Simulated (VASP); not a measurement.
# CuCSeBr (P1) in VASP: single point with PBE

Aim: the single point of CuCSeBr with PBE.

Program: VASP 6.6.1. These are calculated values, not measurements. Logs are shortened: lines on timing, memory, paths and dates and some standing lists are left out, and cuts for length are marked.

## 1. Starting point

The typed cell holds 16 atoms: a = 9.290 Å, b = 4.253 Å, c = 8.643 Å, α = 92.13°, β = 92.10°, γ = 88.25°.

The cell was built by a generator and needn't be a form met in nature.

## 2. Single point, PBE

INCAR reads:

```
PREC = Accurate ; ENCUT = 520
EDIFF = 1E-6 ; ISMEAR = -1
SIGMA = 0.1 ; LREAL = Auto
LASPH = True ; NELM = 100
ALGO = Fast ; ISIF = 2
LWAVE = False ; LCHARG = False
GGA = PE ; NBANDS = 70
```

KPOINTS reads:

```
Automatic mesh
0
Gamma
  2 4 2
  0 0.5 0
```

POSCAR reads:

```
CuCSeBr
1.0
    9.2877550000      0.1459710000     -0.1706040000
    0.0617020000      4.2519910000     -0.0762750000
   -0.1548000000     -0.1637300000      8.6403650000
Br Cu Se C
4 4 4 4
Direct
    0.2745110000      0.9993660000      0.4287110000
    0.7358990000      0.0068570000      0.5492840000
    0.2398400000      0.0498780000      0.0155780000
    0.7584470000      0.0318190000      0.9834050000
    0.1062150000      0.0008180000      0.2037010000
    0.4081410000      0.9450570000      0.2152530000
    0.5961170000      0.0197060000      0.7888380000
    0.9200930000      0.9620130000      0.7787350000
    0.9835100000      0.4643920000      0.7378150000
    0.4950670000      0.4943540000      0.7791230000
    0.5013310000      0.4864090000      0.2326900000
    0.9882340000      0.4543840000      0.1928550000
    0.2360480000      0.4944320000      0.7746030000
    0.7524310000      0.5375430000      0.2067360000
    0.0200840000      0.4656470000      0.4852240000
    0.5020310000      0.4593400000      0.5225970000
```

Potentials or basis: VASP PAW PBE potentials, release 64 (Br, Cu, Se, C).

Launch:

```
> cat potpaw_PBE.64/Br/POTCAR potpaw_PBE.64/Cu/POTCAR potpaw_PBE.64/Se/POTCAR potpaw_PBE.64/C/POTCAR > POTCAR
> mpirun -np 1 vasp_std > vasp.out
```

OUTCAR:

```text
PREC = Accurate
   ENCUT = 520
   EDIFF = 1E-6
   ISMEAR = -1
   LREAL = Auto
   LASPH = True
   NELM = 100
   ISIF = 2
   GGA = PE

 ion  position               nearest neighbor table
   1  0.275  0.999  0.429-   6 2.26   5 2.45
   2  0.736  0.007  0.549-   7 2.48   8 2.58
   3  0.240  0.050  0.016-   5 2.10   6 2.33
   4  0.758  0.032  0.983-   7 2.22   8 2.37
   5  0.106  0.001  0.204-   3 2.10  12 2.19   1 2.45  12 2.60
   6  0.408  0.945  0.215-  11 2.12   1 2.26   3 2.33  11 2.48
   7  0.596  0.020  0.789-  10 2.20   4 2.22  10 2.45   2 2.48
   8  0.920  0.962  0.779-   9 2.20   9 2.28   4 2.37   2 2.58
   9  0.984  0.464  0.738-   8 2.20  15 2.22   8 2.28  13 2.36
  10  0.495  0.494  0.779-   7 2.20  16 2.22  13 2.41   7 2.45
  11  0.501  0.486  0.233-   6 2.12  14 2.37   6 2.48
  12  0.988  0.454  0.193-   5 2.19  14 2.22   5 2.60
  13  0.236  0.494  0.775-   9 2.36  10 2.41
  14  0.752  0.538  0.207-  12 2.22  11 2.37
  15  0.020  0.466  0.485-   9 2.22
  16  0.502  0.459  0.523-  10 2.22

  LATTYP: Found a triclinic cell.
 ALAT       =     9.7737033900
 B/A-ratio  =     1.2744241219
 C/A-ratio  =     0.4351597858
 COS(alpha) =     0.0029828574
 COS(beta)  =     0.4679915040
 COS(gamma) =     0.5908422838

  Lattice vectors:

 A1 = (   0.2165020000,   4.4157210000,  -8.7166400000)
 A2 = (  -9.1329550000,   0.0177590000,  -8.4697610000)
 A3 = (   0.0617020000,   4.2519910000,  -0.0762750000)

Analysis of symmetry for initial positions (statically):
=====================================================================
 Subroutine PRICEL returns:
 Original cell was already a primitive cell.

 Routine SETGRP: Setting up the symmetry group for a
 triclinic supercell.

 Subroutine GETGRP returns: Found  1 space group operations
 (whereof  1 operations were pure point group operations)
 out of a pool of  2 trial point group operations.

The static configuration has the point symmetry C_1 .

Analysis of symmetry for dynamics (positions and initial velocities):
=====================================================================
 Subroutine PRICEL returns:
 Original cell was already a primitive cell.

 Routine SETGRP: Setting up the symmetry group for a
 triclinic supercell.
[... 116 lines left out ...]
   EDIFF  = 0.1E-05   stopping-criterion for ELM
   LREAL  =      T    real-space projection
   EDIFFG = 0.1E-04   stopping-criterion for IOM
   NSW    =      0    number of steps for IOM
   IBRION =     -1    ionic relax: 0-MD 1-quasi-New 2-CG
   NFREE  =      0    steps in history (QN), initial steepest desc. (CG)
   ISIF   =      2    stress and relaxation
   ISYM   =      2    0-nonsym 1-usesym 2-fastsym
   POTIM  = 0.5000    time-step for ionic-motion
   TEBEG  =    0.0;   TEEND  =   0.0 temperature during run
   PSTRESS=    0.0 pullay stress
   NELECT =     112.0000    total number of electrons
   NUPDOWN=      -1.0000    fix difference up-down
   EMIN   =  10.00;   EMAX   =-10.00  energy-range for DOS
   EFERMI =   0.00;   METHOD = LEGACY
   ISMEAR =    -1;   SIGMA  =   0.10  broadening in eV -4-tet -1-fermi 0-gaus
   EFERMI_NEDOS =   21; number of points for ismear=-14 and -15
   IALGO  =     68    algorithm
   IMIX   =      4    mixing-type and parameters
     AMIX     =   0.40;   BMIX     =  1.00
     AMIX_MAG =   1.60;   BMIX_MAG =  1.00
  volume/ion in A,a.u.               =      21.31       143.79
  Fermi-wavevector in a.u.,A,eV,Ry     =   1.129616  2.134665 17.361479  1.276033
  Thomas-Fermi vector in A             =   2.266310
   LORBIT       =      0    0 simple, 1 ext, 2 COOP (PROOUT), +10 PAW based schemes
   GGA     = PE    functional components
   LHFCALC =     F    Hartree Fock is set to
   AEXX    =    0.0000 exact exchange contribution
   IVDW    =     0    specifies the selected vdW correction
   LEPSILON=     F    determine dielectric tensor
   LRPA    =     F    only Hartree local field effects (RPA)
 non-spin polarized calculation
 RMM-DIIS sequential band-by-band and
  energy-cutoff  :      520.00
  volume of cell :      340.92
 maximum number of plane-waves:      9208
 NGX is ok and might be reduce to    70
   NGX = 35   NGY = 15   NGZ = 33

 number of electron     111.9999996 magnetization

 Free energy of the ion-electron system (eV)
  ---------------------------------------------------
  ext. energy  EPLUGINS =         0.00000000
  ---------------------------------------------------
  free energy    TOTEN  =       -49.38397963 eV

  energy without entropy =      -49.02065305  energy(sigma->0) =      -49.20231634

 E-fermi :   2.6929     XC(G=0):  -9.2016

 val. band max:        2.6871826758   @ k =   0.0000   0.3750  -0.0000
 cond. band min:       2.6964187356   @ k =  -0.0000   0.1250   0.5000
 fundamental gap:      0.0092360598
 Fermi energy:         2.6928937929

 k-point     1 :       0.0000    0.1250   -0.0000
  band No.  band energies     occupation
      1     -13.4196      2.00000
      2     -13.1071      2.00000
      3     -12.7650      2.00000
      4     -12.2934      2.00000
      5     -11.3483      2.00000
      6     -11.1195      2.00000
[... 557 lines left out ...]
     67       5.8622      0.00000
     68       6.0524      0.00000
 [bands above 68 left out]

------------------------ aborting loop because EDIFF is reached ----------------------------------------

  FORCE on cell =-STRESS in cart. coord.  units (eV):
  Direction    XX          YY          ZZ          XY          YZ          ZX
  --------------------------------------------------------------------------------------
  -------------------------------------------------------------------------------------
  Total        2.0556652     10.6619935      4.3917105     -4.5341546     -0.4597542     -1.3337276
  in kB        9.6608018     50.1070925     20.6392778    -21.3087079     -2.1606604     -6.2679849
  external PRESSURE =      26.8023907 kB  Pullay stress =       0.0000000 kB

 VOLUME and BASIS-vectors are now :
 -----------------------------------------------------------------------------
  energy-cutoff  :      520.00
  volume of cell :      340.92
      direct lattice vectors                 reciprocal lattice vectors
     9.287755000  0.145971000 -0.170604000     0.107727599 -0.001529167  0.001901061
     0.061702000  4.251991000 -0.076275000    -0.003617615  0.235315265  0.004394277
    -0.154800000 -0.163730000  8.640365000     0.002095146  0.002047111  0.115812179

 POSITION                                       TOTAL-FORCE (eV/Angst)
 -----------------------------------------------------------------------------------
      2.54489      4.21917      3.58116        -0.779136      0.141547      2.127986
      6.75024      0.04664      4.61994        -0.438508      0.059221     -0.928293
      2.22824      0.24454      0.08988         1.546680      0.222442     -3.966683
      6.89400      0.08499      8.36516         0.418109     -0.334764      1.735003
      0.95502     -0.01437      1.74187        -1.640850     -1.820915      2.454368
      3.81570      4.04271      1.71815         0.448731      1.722721     -0.588269
[... 8 lines left out ...]
      0.14015      1.90341      4.15357         0.349770     -0.047036      1.125066
      4.61019      1.94083      4.39474         0.210470     -0.541066      1.373531
 -----------------------------------------------------------------------------------
    total drift:                                0.014601     -0.026352     -0.013775

  FREE ENERGIE OF THE ION-ELECTRON SYSTEM (eV)
  ---------------------------------------------------
  free  energy   TOTEN  =       -49.3839796316 eV

  energy  without entropy=      -49.0206530491  energy(sigma->0) =      -49.20231634
```

stdout:

```text
POSCAR found type information on POSCAR BrCuSeC
 POSCAR found :  4 types and      16 ions
 scaLAPACK will be used
 LDA part: xc-table for (Slater+PW92), standard interpolation
 POSCAR, INCAR and KPOINTS ok, starting setup
 FFT: planning ... GRIDC
 FFT: planning ... GRID_SOFT
 FFT: planning ... GRID
 WAVECAR not read
 entering main loop
```

It took 4.7 min on 1 thread of Intel Xeon Platinum 8488C (Sapphire Rapids), shared host; peak memory 0.43 GiB.

What came out:

| Quantity | Value |
| --- | --- |
| Free energy | -49.3840 eV |
| Pressure | 2.7 GPa |
| Largest force | 4.263 eV/Å |
| Band gap on the k mesh | none (metal or under the smearing width) |

Forces on the atoms (eV/Å):
```
Br  -0.779  0.142  2.128
Br  -0.439  0.059 -0.928
Br   1.547  0.222 -3.967
Br   0.418 -0.335  1.735
Cu  -1.641 -1.821  2.454
Cu   0.449  1.723 -0.588
Cu  -0.495 -1.217 -0.866
Cu  -0.540  0.427 -0.096
Se   2.267 -0.282 -1.835
Se  -1.857  1.427 -1.732
Se   2.834 -1.955  0.212
Se  -2.764  1.955  1.064
C   -0.077  0.015  0.316
C    0.517  0.227 -0.395
C    0.350 -0.047  1.125
C    0.210 -0.541  1.374
```

Levels at points of the mesh, in eV from the Fermi level:
| k point | band 51 | band 52 | band 53 | band 54 | band 55 | band 56 | band 57 | band 58 | band 59 | band 60 |
| --- | --- | --- | --- | --- | --- | --- | --- | --- | --- | --- |
| (0.00, 0.12, 0.00) | -1.11 | -0.89 | -0.74 | -0.55 | -0.37 | -0.15 | 0.14 | 0.31 | 0.38 | 0.52 |

Caveat: the k mesh is coarse (spacing up to 0.37 Å⁻¹), so the values aren't converged; the run has no spin polarisation; semilocal functionals often make such compounds metallic where correlation or magnetic order opens a gap, which also shifts bond lengths; forces of over 1 eV/Å show positions far from the minimum, so gaps and moduli don't describe the material at rest.
